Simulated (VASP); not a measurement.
Here is the system:

```
CELL_PARAMETERS angstrom
      3.24781     0.00000     0.00000
     -1.62390     2.81268     0.00000
      0.00000     0.00000    22.07924
ATOMIC_POSITIONS crystal
  Mo 0.33333 0.66667 0.14643
  Mo 0.66667 0.33333 0.45545
  Se 0.33333 0.66667 0.53226
  Se 0.33333 0.66667 0.37861
  S  0.66667 0.33333 0.07662
  S  0.66667 0.33333 0.21623
```

All values below come from PBE GGA, VASP's PBE PAW potentials (set 64) (plane waves; VASP 6.6.1). Numerical set-up: 400 eV cut-off, Gaussian smearing of 0.050 eV, potentials Mo_sv Se S.

The cell holds a wide vacuum, so values per volume refer to the whole cell.

Q: Estimate the band gap (along the path) with the smallest direct gap where there is one.

A: 
band gap (along the path): 0.71 eV
smallest direct gap (along the path): 0.71 eV

The cell is a sheet with vacuum, built from a database entry that may be metastable or hypothetical.
